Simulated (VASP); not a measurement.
Input:

```xyz
4
Lattice="0.0000 4.2042 4.2042 4.2042 0.0000 4.2042 4.2042 4.2042 0.0000" Properties=species:S:1:pos:R:3 pbc="T T T"
K      4.2042     4.2042     4.2042
K      6.3063     6.3063     6.3063
K      2.1021     2.1021     2.1021
Sb     4.2042     0.0000     4.2042
```

These are PBEsol GGA, VASP's PBE PAW potentials (set 64) (plane waves; VASP) values and carry that method's errors. Settings: 400 eV cut-off, 5×5×5 Γ-centred mesh, tetrahedra with Blöchl corrections, potentials K_sv Sb.

Unless said otherwise, spin-orbit coupling is left out, though it shifts the bands of the heavy elements here.

Problem. Predict the energy per atom (σ→0), band gap (on the k-mesh) with the smallest direct gap where there is one.

Solution. 
```yaml
band gap (on the k-mesh): 0.80 eV
smallest direct gap (on the k-mesh): 0.80 eV
energy per atom (σ→0): -2379 meV/atom
```

Only differences to runs with the same potentials and settings are physical.

The structure comes from a computed database's K3Sb entry (Fm-3m); how it stands against other phases isn't given here. It was relaxed first.
